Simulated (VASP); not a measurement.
Computed with PBE GGA, VASP's PBE PAW potentials (set 64) (plane waves; VASP).

VASP input:

**INCAR**
```
SYSTEM=GaP
PREC=Accurate; ENCUT=800; LREAL=F
LASPH=T
EDIFF=1E-6; NELM=100; ALGO=Normal
LMAXMIX=4
ISMEAR=0; SIGMA=0.05
GGA=PE
ISIF=2
LWAVE=F; LCHARG=F
```

POSCAR:
```
GaP
2.77950
  0.0000000000   1.0000000000   1.0000000000
  1.0000000000   0.0000000000   1.0000000000
  1.0000000000   1.0000000000   0.0000000000
Ga P
1 1
Cartesian
  0.0000000000   0.0000000000   0.0000000000
  0.5000000000   0.5000000000   0.5000000000
```

**KPOINTS**
```
Automatic
0
gamma
 7 7 7
0 0 0
```

POTCAR, in this order: Ga_d P_h (PBE.64 set). Program: vasp_std.

What VASP printed:

### OUTCAR
```
 ion  position               nearest neighbor table
   1  0.000  0.000  0.000-   2 2.41   2 2.41   2 2.41   2 2.41
   2  0.250  0.250  0.250-   1 2.41   1 2.41   1 2.41   1 2.41
  LATTYP: Found a face centered cubic cell.
 ALAT       =     5.5590000000
 Subroutine PRICEL returns:
 Original cell was already a primitive cell.
 Subroutine GETGRP returns: Found 24 space group operations
The static configuration has the point symmetry T_d .
The dynamic configuration has the point symmetry T_d .
 Subroutine INISYM returns: Found 24 space group operations
 Subroutine IBZKPT returns following result:
 Found     20 irreducible k-points:

 Following reciprocal coordinates:
            Coordinates               Weight
  0.000000  0.000000  0.000000      1.000000
  0.142857  0.000000  0.000000      8.000000
  0.285714  0.000000  0.000000      8.000000
  0.428571  0.000000  0.000000      8.000000
  0.142857  0.142857  0.000000      6.000000
  0.285714  0.142857  0.000000     24.000000
  0.428571  0.142857  0.000000     24.000000
 -0.428571  0.142857  0.000000     24.000000
 -0.285714  0.142857  0.000000     24.000000
...
```

**OSZICAR**
```
       N       E                     dE             d eps       ncg     rms          rms(c)
DAV:   1     0.897020279465E+02    0.89702E+02   -0.11498E+04   528   0.245E+03
DAV:   2    -0.241359477224E+01   -0.92116E+02   -0.89009E+02   560   0.400E+02
DAV:   3    -0.923252318020E+01   -0.68189E+01   -0.67901E+01   670   0.825E+01
DAV:   4    -0.936087666265E+01   -0.12835E+00   -0.12830E+00   629   0.120E+01
DAV:   5    -0.936550765560E+01   -0.46310E-02   -0.46308E-02   720   0.203E+00    0.282E+00
DAV:   6    -0.913574483505E+01    0.22976E+00   -0.46765E-01   801   0.122E+01    0.148E+00
DAV:   7    -0.911513918465E+01    0.20606E-01   -0.10272E-01   640   0.233E+00    0.621E-01
DAV:   8    -0.911552946770E+01   -0.39028E-03   -0.14692E-02   610   0.181E+00    0.990E-02
DAV:   9    -0.911582338855E+01   -0.29392E-03   -0.18806E-03   794   0.874E-01    0.573E-02
DAV:  10    -0.911596655795E+01   -0.14317E-03   -0.27427E-04   593   0.228E-01    0.142E-02
DAV:  11    -0.911597312768E+01   -0.65697E-05   -0.50717E-05   677   0.112E-01    0.470E-03
DAV:  12    -0.911597398979E+01   -0.86211E-06   -0.54800E-06   588   0.201E-02
   1 F= -.91159740E+01 E0= -.91159740E+01  d E =-.480199E-11
```

OUTCAR:
```
------------------------ aborting loop because EDIFF is reached ----------------------------------------
  FORCE on cell =-STRESS in cart. coord.  units (eV):
  Direction    XX          YY          ZZ          XY          YZ          ZX
  --------------------------------------------------------------------------------------
  Total       -0.5453681     -0.5453681     -0.5453681      0.0000000      0.0000000     -0.0000000
  in kB      -20.3455908    -20.3455908    -20.3455908      0.0000000      0.0000000     -0.0000000
  external PRESSURE =     -20.3455908 kB  Pullay stress =       0.0000000 kB
  volume of cell :       42.95
      direct lattice vectors                 reciprocal lattice vectors
     0.000000000  2.779500000  2.779500000    -0.179888469  0.179888469  0.179888469
     2.779500000  0.000000000  2.779500000     0.179888469 -0.179888469  0.179888469
     2.779500000  2.779500000  0.000000000     0.179888469  0.179888469 -0.179888469
  FREE ENERGIE OF THE ION-ELECTRON SYSTEM (eV)
  ---------------------------------------------------
  free  energy   TOTEN  =        -9.1159739898 eV

  energy  without entropy=       -9.1159739898  energy(sigma->0) =       -9.11597399
```
(Selected blocks of OUTCAR.)

OUTCAR:
```
 val. band max:        4.3130676558   @ k =   0.0000   0.0000   0.0000

 cond. band min:       5.6551225633   @ k =   0.0000   0.0000   0.0000


 Fermi energy:         4.5237494255

 k-point     1 :       0.0000    0.0000    0.0000
  band No.  band energies     occupation
      1     -10.1548      2.00000
      2     -10.1548      2.00000
      3     -10.1548      2.00000
      4     -10.0720      2.00000
      5     -10.0720      2.00000
      6      -7.7503      2.00000
      7       4.3131      2.00000
      8       4.3131      2.00000
      9       4.3131      2.00000
     10       5.6551      0.00000
     11       8.2096      0.00000
     12       8.2096      0.00000
     13       8.2096      0.00000

 k-point     2 :       0.1429    0.0000    0.0000
  band No.  band energies     occupation
      1     -10.1679      2.00000
      2     -10.1499      2.00000
      3     -10.1499      2.00000
      4     -10.0720      2.00000
      5     -10.0720      2.00000
      6      -7.5071      2.00000
      7       2.3761      2.00000
      8       4.0504      2.00000
      9       4.0504      2.00000
     10       6.4604      0.00000
     11       8.6137      0.00000
     12       8.6137      0.00000
     13       8.8495      0.00000

 k-point     3 :       0.2857    0.0000    0.0000
  band No.  band energies     occupation
      1     -10.1952      2.00000
      2     -10.1405      2.00000
      3     -10.1405      2.00000
      4     -10.0702      2.00000
      5     -10.0702      2.00000
      6      -6.8350      2.00000
      7      -0.0014      2.00000
      8       3.5992      2.00000
      9       3.5992      2.00000
     10       6.1534      0.00000
     11       9.0844      0.00000
     12       9.0844      0.00000
     13      10.9190      0.00000

 k-point     4 :       0.4286    0.0000    0.0000
  band No.  band energies     occupation
      1     -10.2155      2.00000
      2     -10.1350      2.00000
      3     -10.1350      2.00000
...
```

The compound is GaP in the zinc blende structure. The cell was not relaxed at this level and is stretched, as the negative pressure (-20 kB) shows. Stretching lowers the conduction band at Γ, and the 7×7×7 mesh misses X, so the direct gap printed here doesn't carry over to GaP at its equilibrium volume, which has an indirect gap with the conduction band minimum near X. The run is one of a series of settings (ENCUT = 800, POTCAR Ga_d P_h (PBE.64 set) against the base run), some of them coarse on purpose.
